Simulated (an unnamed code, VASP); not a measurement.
# Cross-check of SiTe2 between VASP and the unnamed code

Aim: how closely do two programs agree when they are given the same cell, functional and k mesh? The cell is generated by rule, not measured, and may not be a known phase. The cell is taken from a series of runs on this material, whose earlier steps may have relaxed, scaled, displaced or heated it; both programs get it as it stands.

Calculated with the unnamed code; plane waves, with VASP 6.6.1 beside it; r2SCAN.

The structure was built from a prototype and need not be the compound's stable phase.

### Step 1. Starting point

It takes space group Pm (No. 6, monoclinic). Conventional cell: a = 6.484 Å, b = 4.022 Å, c = 6.484 Å, α = 90.00°, β = 90.00°, γ = 90.00°. Nearest to Si lie 6 Te at 2.61 to 2.82 Å. Si has 5 Te at 2.39 to 2.78 Å nearest. Nearest to Te lie 3 Si at 2.77 to 2.82 Å. Nearest to Te lie 3 Si at 2.76 to 2.78 Å. Nearest to Te lie 3 Si at 2.39 to 2.82 Å. Nearest to Te lie 2 Si at 2.61 Å. Farther neighbours and most contacts between anions are not listed.

Structure file:

```
Si Te
1.0
     6.48362    0.00000    0.00000
     0.00000    6.48362    0.00000
     0.00000    0.00000    4.02187
Si Te
2 4
Direct
  0.02080 0.97137 0.00000
  0.54706 0.44899 0.50000
  0.28545 0.31731 0.00000
  0.68144 0.71330 0.00000
  0.81109 0.19145 0.50000
  0.20708 0.79547 0.50000
```

### Step 2. VASP: single point, r2SCAN

With cell and atoms fixed, the geometry can't cause a difference; cores, projectors, grids and the points listed under the comparison can.

Lines of VASP's logs that name or quote its potential files are left out.

INCAR reads:

```
SYSTEM = SiTe2
PREC = Accurate
ENCUT = 550
EDIFF = 1E-06
NELM = 120
ISMEAR = 1
SIGMA = 0.2
LREAL = .FALSE.
ALGO = Normal
METAGGA = R2SCAN
LASPH = .TRUE.
NBANDS = 22
LORBIT = 11
LWAVE = .FALSE.
LCHARG = .FALSE.
ISIF = 2
GGA_COMPAT = .FALSE.
LMIXTAU = .TRUE.
KPAR = 2
```

POSCAR reads:

```
SiTe2
1.0
    6.4836180842      0.0000000000      0.0000000000
    0.0000000000      6.4836180842      0.0000000000
    0.0000000000      0.0000000000      4.0218749053
Si Te
2 4
Direct
    0.0207997026      0.9713666696      0.0000000000
    0.5470633090      0.4489882853      0.5000000000
    0.2854536429      0.3173124370      0.0000000000
    0.6814395029      0.7132982970      0.0000000000
    0.8110921088      0.1914525751      0.5000000000
    0.2070779688      0.7954667151      0.5000000000
```

KPOINTS reads:

```
Automatic mesh
0
Gamma
6 6 12
0 0 0
```

PAW data sets: Si and Te (PBE family, release 64).

The run is started by

```
mpirun -np 2 vasp_std
```

Numbers of over 12 decimals in the logs are rounded to 6 here.

What it wrote:

```text
[banner, memory and clock lines left out]
running    2 mpi-ranks, on    1 nodes
 distrk:  each k-point on    1 cores,    2 groups
 distr:  one band on    1 cores,    1 groups

 POSCAR found type information on POSCAR SiTe
 POSCAR found :  2 types and       6 ions
|                                                                             |
|               ----> ADVICE to this user running VASP <----                  |
|                                                                             |
|     You enforced a specific xc type in the INCAR file but a different       |
|     [... a line on the potential file left out ...]
|     I HOPE YOU KNOW WHAT YOU ARE DOING!                                     |
|                                                                             |

 LDA part: xc-table for (None), standard interpolation
 POSCAR, INCAR and KPOINTS ok, starting setup
 FFT: planning ... GRIDC
 FFT: planning ... GRID_SOFT
 FFT: planning ... GRID
 WAVECAR not read
 entering main loop
       N       E                     dE             d eps       ncg     rms          rms(c)
DAV:   1     0.430198468279E+02    0.43020E+02   -0.12592E+04  6160   0.126E+03
DAV:   2    -0.111457816950E+03   -0.15448E+03   -0.14772E+03  7986   0.180E+02
DAV:   3    -0.122290603792E+03   -0.10833E+02   -0.10441E+02  7686   0.497E+01
DAV:   4    -0.122539457207E+03   -0.24885E+00   -0.24761E+00  7590   0.873E+00
DAV:   5    -0.122546981475E+03   -0.75243E-02   -0.75217E-02  8568   0.157E+00    0.118E+01
DAV:   6    -0.118965358127E+03    0.35816E+01   -0.33907E-01  6946   0.461E+00    0.846E+00
DAV:   7    -0.115381514463E+03    0.35838E+01   -0.18446E+00  7222   0.705E+00    0.418E+00
DAV:   8    -0.117095579158E+03   -0.17141E+01   -0.47073E-01  6748   0.468E+00    0.704E-01
DAV:   9    -0.117395191358E+03   -0.29961E+00   -0.10019E-01  7396   0.218E+00    0.655E-01
DAV:  10    -0.117484148801E+03   -0.88957E-01   -0.46503E-02  6628   0.181E+00    0.313E-01
DAV:  11    -0.117477120864E+03    0.70279E-02   -0.59880E-03  7012   0.585E-01    0.232E-01
DAV:  12    -0.117483106299E+03   -0.59854E-02   -0.19897E-03  7048   0.378E-01    0.125E-01
DAV:  13    -0.117483503871E+03   -0.39757E-03   -0.12887E-04  7594   0.917E-02    0.886E-02
DAV:  14    -0.117484813979E+03   -0.13101E-02   -0.43097E-04  6538   0.176E-01    0.496E-02
DAV:  15    -0.117484929881E+03   -0.11590E-03   -0.62986E-05  7654   0.612E-02    0.213E-02
DAV:  16    -0.117484980175E+03   -0.50294E-04   -0.55404E-05  6472   0.658E-02    0.996E-03
DAV:  17    -0.117484987860E+03   -0.76849E-05   -0.58223E-06  7420   0.182E-02    0.549E-03
DAV:  18    -0.117484987789E+03    0.70637E-07   -0.52309E-07  3854   0.613E-03
   1 F= -.11748499E+03 E0= -.11748402E+03  d E =-.290898E-02
```

Parts of OUTCAR (step 2):

```text
ion  position               nearest neighbor table
   1  0.021  0.971  0.000-   6 2.61   6 2.61   4 2.76   5 2.82   5 2.82   3 2.82
   2  0.547  0.449  0.500-   5 2.39   3 2.77   3 2.77   4 2.78   4 2.78   6 3.15
   3  0.285  0.317  0.000-   2 2.77   2 2.77   1 2.82   4 3.63
   4  0.681  0.713  0.000-   1 2.76   2 2.78   2 2.78   3 3.63
   5  0.811  0.191  0.500-   2 2.39   1 2.82   1 2.82   6 3.63
   6  0.207  0.795  0.500-   1 2.61   1 2.61   2 3.15   5 3.63

  LATTYP: Found a simple tetragonal cell.
 ALAT       =     6.4836180842
 C/A-ratio  =     0.6203133579

 Subroutine GETGRP returns: Found  2 space group operations
 (whereof  2 operations were pure point group operations)

The static configuration has the point symmetry C_1h.

 Found    140 irreducible k-points:

   k-points           NKPTS =    140   k-points in BZ     NKDIM =    140   number of bands    NBANDS=     22

   dimension x,y,z NGX =    50 NGY =   50 NGZ =   32
   dimension x,y,z NGXF=   100 NGYF=  100 NGZF=   64

   ENCUT  =  550.0 eV  40.42 Ry    6.36 a.u.  12.40 12.40  7.69*2*pi/ulx,y,z

   NELECT =      32.0000    total number of electrons

 k-points in reciprocal lattice and weights: Automatic mesh
   0.00000000  0.00000000  0.00000000       0.002
   0.16666667  0.00000000  0.00000000       0.005
   0.00000000  0.16666667  0.00000000       0.005
   0.33333333  0.00000000  0.00000000       0.005
   0.00000000  0.33333333  0.00000000       0.005
   0.50000000  0.00000000  0.00000000       0.002
   0.00000000  0.50000000  0.00000000       0.002
   0.16666667  0.16666667  0.00000000       0.005
  -0.16666667  0.16666667  0.00000000       0.005
[...]
-0.33333333  0.50000000  0.50000000       0.005
   0.50000000  0.50000000  0.50000000       0.002

 average (electrostatic) potential at core
       1 -87.4542       2 -87.4545       3 -93.3405       4 -93.3300       5 -93.2990
       6 -93.2607

 E-fermi :   6.0506

 k-point     1 :       0.0000    0.0000    0.0000
  band No.  band energies     occupation
    ...
     11       3.9324      2.00000
     12       4.6548      2.00000
     13       5.0748      2.00000
     14       5.1985      2.00000
     15       5.8399      2.05962
     16       6.1691      0.16691
     17       6.6469     -0.00021
     18       6.8919     -0.00000
     19       8.1927     -0.00000
     20       8.2415     -0.00000
    ...

 k-point     2 :       0.1667    0.0000    0.0000
  band No.  band energies     occupation
    ...
     12       4.3726      2.00000
     13       5.0359      2.00000
     14       5.3895      2.00003
     15       5.7501      2.05508
     16       6.0165      1.28385
     17       6.5267     -0.00388
     18       6.7934     -0.00000
     19       8.1064     -0.00000
     20       8.5075     -0.00000
     21       8.6870     -0.00000
    ...

 k-point     3 :       0.0000    0.1667    0.0000
  band No.  band energies     occupation
    ...
     12       4.3740      2.00000
     13       5.0558      2.00000
     14       5.3738      2.00002
     15       5.7859      2.06831
     16       5.9976      1.43160
     17       6.5431     -0.00273
     18       6.7673     -0.00000
     19       8.1421     -0.00000
     20       8.4655     -0.00000
     21       8.7012     -0.00000
    ...

  Total        2.1479014      2.0105849     -0.2803061     -4.0183834      0.0000000      0.0000000
  in kB       20.3545501     19.0532729     -2.6563161    -38.0801407      0.0000000      0.0000000
  external PRESSURE =      12.2505023 kB  Pullay stress =       0.0000000 kB

  energy-cutoff  :      550.00
  volume of cell :      169.07
      direct lattice vectors                 reciprocal lattice vectors
     6.483618084  0.000000000  0.000000000     0.154234871  0.000000000  0.000000000
     0.000000000  6.483618084  0.000000000     0.000000000  0.154234871  0.000000000
     0.000000000  0.000000000  4.021874905     0.000000000  0.000000000  0.248640254

 POSITION                                       TOTAL-FORCE (eV/Angst)
 -----------------------------------------------------------------------------------
      0.13486      6.29797      0.00000        -0.083797      0.028993      0.000000
      3.54695      2.91107      2.01094        -1.048667      0.993115      0.000000
      1.85077      2.05733      0.00000         0.166234      0.191687      0.000000
      4.41819      4.62475      0.00000        -0.184409     -0.153541      0.000000
      5.25881      1.24131      2.01094         1.140424     -1.079939      0.000000
      1.34261      5.15750      2.01094         0.010215      0.019685      0.000000
 -----------------------------------------------------------------------------------
    total drift:                               -0.000143      0.000186     -0.000000

  FREE ENERGIE OF THE ION-ELECTRON SYSTEM (eV)
  ---------------------------------------------------
  free  energy   TOTEN  =      -117.4849877891 eV

  energy  without entropy=     -117.4820788115  energy(sigma->0) =     -117.48401813

 total charge
# of ion       s       p       d       tot
------------------------------------------
    1        0.793   0.706   0.000   1.499
    2        0.785   0.734   0.000   1.519
    3        1.406   1.930   0.038   3.374
    4        1.405   1.936   0.039   3.380
    5        1.392   2.035   0.049   3.476
    6        1.405   1.966   0.044   3.414
--------------------------------------------------
tot          7.185   9.307   0.170  16.662

[... 3 further parts left out ...]
```

The run ends at a pressure of 1.23 GPa, with forces up to 1.6 eV/Å.

### Step 3. The unnamed code: single point, r2SCAN

The unnamed code runs on its default PAW (the set named soft_2) files.

The same cell, functional, mesh and smearing now go to the unnamed code, which takes its cutoff from its data sets.

input.yaml reads:

```yaml
crystal:
  lattice:
    - [6.4836180842, 0.0, 0.0]
    - [0.0, 6.4836180842, 0.0]
    - [0.0, 0.0, 4.0218749053]
  atoms:
    - { symbol: Si, position: [0.0207997026, -0.0286333304, 0.0] }
    - { symbol: Si, position: [0.547063309, 0.4489882853, 0.5] }
    - { symbol: Te, position: [0.2854536429, 0.317312437, 0.0] }
    - { symbol: Te, position: [0.6814395029, 0.713298297, 0.0] }
    - { symbol: Te, position: [0.8110921088, 0.1914525751, 0.5] }
    - { symbol: Te, position: [0.2070779688, 0.7954667151, 0.5] }
kpoints:
  mp_grid: { grid: [6, 6, 12] }
hamiltonian:
  xc: r2scan
scf:
  occupations: { method: methfessel_paxton, width: 0.2 }
output:
  forces: true
  stress: true
  eigenvalues: true
```

The run is started by

```
dft run input.yaml --threads 8 --pin off --max-ram 14336MiB --backend cpu --events-out ev --progress --plain --runs-dir out
```

What it wrote:

```text
Engine: dft, aarch64-unknown-linux-gnu
Pseudopotentials: kind: paw
Pseudopotential: Si, paw, valence charge 4, recommended cutoff 500 eV (meta_gga), Si.paw
Pseudopotential: Te, paw, valence charge 16, recommended cutoff 500 eV (meta_gga), Te.paw
Functional definition: r2SCAN
  parameter k0 = 0.174
  parameter k1 = 0.065
  parameter a1 = 4.9479
  exchange = r2scan_x(k0 = k0, k1 = k1, a1 = a1)
  correlation = r2scan_c
Crystal: 6 atoms, lattice volume = 169.069 Å³
Basis set: ecut = 500 eV, 4307 PW (Γ), exchange–correlation on 192×192×120 points (64 copies of the dense FFT grid, shifted against one another)
Bands: 44, of which v1, the nominal top of the filled ones, is band 36 counted from 1 (35 counted from 0)
Symmetry: 2 space group operations
Space group: Pm (ITA 6), of the structure as read, at distance tolerance 5.5e-5 Å
k-points: 140 of 432 (time reversal used)
Non-local potential: Si, projectors of the file, l = 0: 2, l = 1: 2, l = 2: 2
Non-local potential: Te, projectors of the file, l = 0: 2, l = 1: 2, l = 2: 2, l = 3: 2
PAW form: soft (Blöchl's): semilocal exchange-correlation on the pseudo side does not see the compensation charge
PAW frozen core: Si, regenerated for the run's functional (the file was generated under x = pbe(κ = 0.804, μ = 0.219515), c = pbe(β = 0.066725))
PAW frozen core: Te, regenerated for the run's functional (the file was generated under x = pbe(κ = 0.804, μ = 0.219515), c = pbe(β = 0.066725))
PAW one-centre angular grid: Si, 302 points (default); XC on 160 Gauss nodes
PAW one-centre angular grid: Te, 590 points (default); XC on 160 Gauss nodes
Initial density: superposition of atomic densities (neutral atoms: chi_scale 0, normalization atom), corrected by the library's trained network
Initial wavefunctions: pseudopotential atomic-orbital guess
Functional: x = r2scan, c = r2scan; τ floored in thin density (d = 2e-4 eV/Å³)
SCF iter   1: F=—  HF=-29255.691863 eV  |F-HF|=—  |Δ(HF+E_count)|=         —  Δρ=5.49e-3  dr2=1.08e-1  dr2_τ=9.95e-3  ethr=1.77e-3  ⟨swp⟩=7.3  Hψ=26074  notcnv=0
preconditioner: auto → Kerker (q_TF=auto, 2.366 Å⁻¹)  [metal: Δε(μ)=0.015 eV  Ē_g=8.758 eV  σ=0.200 eV  W_gap=0.06  n_scr=38 (ndim 8)  ℏωp=16.2 eV  f_vac=0.001  D(μ)=3.22/eV (n_scr^D=18)]
SCF iter   2: F=—  HF=-29255.725681 eV  |F-HF|=—  |Δ(HF+E_count)|=   3.38e-2  S|Δr|=    0.00e0  Δρ=3.31e-3  dr2=3.61e-2  dr2_τ=1.21e-4  ethr=1.51e-4  ⟨swp⟩=2.2  Hψ=8352  notcnv=0
SCF iter   3: F=—  HF=-29255.720022 eV  |F-HF|=—  |Δ(HF+E_count)|=   5.66e-3  S|Δr|=    0.00e0  Δρ=6.17e-4  dr2=8.74e-4  dr2_τ=1.57e-5  ethr=5.02e-5  ⟨swp⟩=2.0  Hψ=7570  notcnv=0
SCF iter   4: F=—  HF=-29255.720119 eV  |F-HF|=—  |Δ(HF+E_count)|=   9.70e-5  S|Δr|=    0.00e0  Δρ=2.74e-4  dr2=2.71e-4  dr2_τ=1.57e-6  ethr=1.21e-6  ⟨swp⟩=2.0  Hψ=8201  notcnv=0
SCF iter   5: F=—  HF=-29255.720152 eV  |F-HF|=—  |Δ(HF+E_count)|=   3.24e-5  S|Δr|=    0.00e0  Δρ=1.02e-4  dr2=4.80e-5  dr2_τ=3.23e-7  ethr=3.77e-7  ⟨swp⟩=2.0  Hψ=7025  notcnv=0
SCF iter   6: F=—  HF=-29255.720184 eV  |F-HF|=—  |Δ(HF+E_count)|=   3.19e-5  S|Δr|=    0.00e0  Δρ=3.50e-5  dr2=4.09e-6  dr2_τ=3.04e-8  ethr=6.67e-8  ⟨swp⟩=2.0  Hψ=8163  notcnv=0
SCF iter   7: F=—  HF=-29255.720185 eV  |F-HF|=—  |Δ(HF+E_count)|=   1.02e-6  S|Δr|=    0.00e0  Δρ=1.31e-5  dr2=3.63e-7  dr2_τ=4.95e-9  ethr=5.68e-9  ⟨swp⟩=2.0  Hψ=8181  notcnv=0
SCF iter   8: F=-29255.720185 eV  HF=-29255.720185 eV  |F-HF|=1.95e-9  |Δ(HF+E_count)|=   3.67e-8  S|Δr|=    0.00e0  Δρ=4.38e-6  dr2=5.07e-8  dr2_τ=4.28e-10  ethr=1.39e-10  ⟨swp⟩=11.6  Hψ=30747  notcnv=0
SCF 1 converged in 8 iterations: F = -29255.720185 eV  dr2 = 5.07e-8
  greatest PAW one-centre occupation: 0.997 electrons in one spin orbital (limit 2), on the Te atom at site 5 (counted from 0), in its partial waves of l = 2
SCF converged after 8 iterations
Stability not checked: this state was not tested for a lower state beside it, because cold or Methfessel-Paxton smearing, or corrected tetrahedra, fill the levels in a way that the test cannot read (fill_not_monotonic; see scf.lower_state_search)
Free energy (F): -29255.720185 eV
Harris-Foulkes:  -29255.720185 eV  (|F-HF|=1.95e-9)
Internal energy: -29255.717376 eV  (E = F + TS)
E sigma→0 (E₀):  -29255.719483 eV
Entropy (-TS):   -0.002808 eV (-0.468 meV/atom)
Fermi energy:    8.400971 eV
--- Per-component energies (eV) ---
  E_band       = -1083.193796
  E_kinetic    = 801.801681
  E_local      = -5266.800071  (includes V_loc(G=0)·N_el)
  E_nonlocal   = -1193.385857
  E_hartree    = 3329.851556
  E_xc         = -562.756318
  E_vxc        = -545.346613  (∫ρ·V_xc dr)
  E_paw        = -19784.152229  (= ΣΔE_a)
  E_vpaw       = -1570.513782  (= ΣTr[D̂ρ^β])
  E_aug_tail   = -0.000142  (compensation charges beyond the density's cutoff)
  E_vtau       = 31.345128  (kinetic-family band-sum trace: ∫τ·v_τ [+ j·A + Jᵃ·Aᵃ] dr)
  E_ewald      = -6581.262552
  E_core_change = 0.986556  (= ΣΔE_core)
  E_smearing   = -0.002808  (= −TS)
  E_closure    = 0.000000  (closes the sum)
  Σ components = -29255.720185   (vs F -29255.720185, Δ=0.00e0)
--- Forces (eV/Å), atoms counted from 1 ---
  atom   1  Si    -0.07527391     0.01817321     0.00000000
  atom   2  Si    -1.04070848     0.98410900     0.00000000
  atom   3  Te     0.17086219     0.19354282     0.00000000
  atom   4  Te    -0.18439031    -0.15639222     0.00000000
  atom   5  Te     1.13320478    -1.07284855     0.00000000
  atom   6  Te    -0.00365705     0.03337042     0.00000000
  max |Σ_I F_I| component: 4.53e-5 eV/Å
--- Stress (GPa, compression-positive) ---
        2.002721      -3.806388       0.000000
       -3.806388       1.876648       0.000000
        0.000000       0.000000      -0.299204
  P = ⅓ Tr σ = 1.1934 GPa (11.934 kbar)
--- Band table (eV; the first three rows and the last of 140) ---
  k-point 0: bands = [... 32 lower, 7.4204, 7.5493, 8.1860, 8.5159, 9.0017, 9.2361, 10.5517, 10.5949, ... 4 higher]
  k-point 1: bands = [... 32 lower, 7.0431, 7.8770, 8.4309, 8.5455, 9.1422, 9.3141, 10.6836, 10.8816, ... 4 higher]
  k-point 2: bands = [... 32 lower, 6.1524, 8.1559, 8.3265, 8.6339, 8.8233, 10.1539, 10.8806, 11.4889, ... 4 higher]
  k-point 139: bands = [... 32 lower, 7.0236, 7.3281, 7.5205, 7.5274, 8.1093, 8.4330, 11.2354, 11.4867, ... 4 higher]
```

The job ended after 38 s (8 threads of Arm Neoverse N1, shared host; peak memory 1.5 GiB).

In the SCF lines HF is the Harris–Foulkes energy and dr2 the Hartree energy of the density residual, in eV; the loop may stop once dr2 is under the threshold and the program's other checks hold. Hψ counts applications of the Hamiltonian.

The run ends at a pressure of 1.19 GPa, with forces up to 1.6 eV/Å.

### Step 4. Side by side

Known differences besides the potentials themselves: VASP keeps PBE cores, the unnamed code makes them for the functional; the data sets hold 72 valence electrons in the unnamed code (on its default PAW (the set named soft_2) files) and 32 in VASP; the cutoff is 500 eV in the unnamed code and 550 eV in VASP. Total energies have different zeros and are not compared.

Both answers:

```tsv
quantity	unnamed code	VASP	difference
pressure (GPa)	1.19	1.23	-0.03
```

Forces (eV/Å; atoms numbered as in POSCAR):

```tsv
atom	unnamed code x, y, z	VASP x, y, z
Si1	-0.075, 0.018, 0.000	-0.084, 0.029, 0.000
Si2	-1.041, 0.984, 0.000	-1.049, 0.993, 0.000
Te3	0.171, 0.194, 0.000	0.166, 0.192, 0.000
Te4	-0.184, -0.156, 0.000	-0.184, -0.154, 0.000
Te5	1.133, -1.073, 0.000	1.140, -1.080, 0.000
Te6	-0.004, 0.033, 0.000	0.010, 0.020, 0.000
```

The forces differ by 6.9 meV/Å r.m.s., which is 1.3 % of the r.m.s. force of 0.510 eV/Å (both taken over all components).

### Step 5. Summary of results

- r.m.s. force difference (single point, r2SCAN): 1.3 % of the r.m.s. force

What this shows: The r.m.s. force difference is 1.3 % of the r.m.s. force (single point, r2SCAN), within the 3 % picked in this series as the mark of a large difference. The data sets hold unlike numbers of valence electrons (72 in the unnamed code and 32 in VASP), so part of the differences may come from the potentials. How closely two codes agree says nothing of how well the functional describes the real material.

[Lines on the potential files, build, host, timing and source positions are cut from VASP's logs without a mark.]

[Logs are printed without paths, hosts, clocks, repeated set-up lines and the standing remarks that a program may print on its own settings, such as how far it seeks lower states.]

[Hosts, paths, dates, database ids (printed as entryN), source tags and the programs' standing remarks are cut or masked in the printed files.]

[VASP runs that did not converge can be left out without a line of their own.]
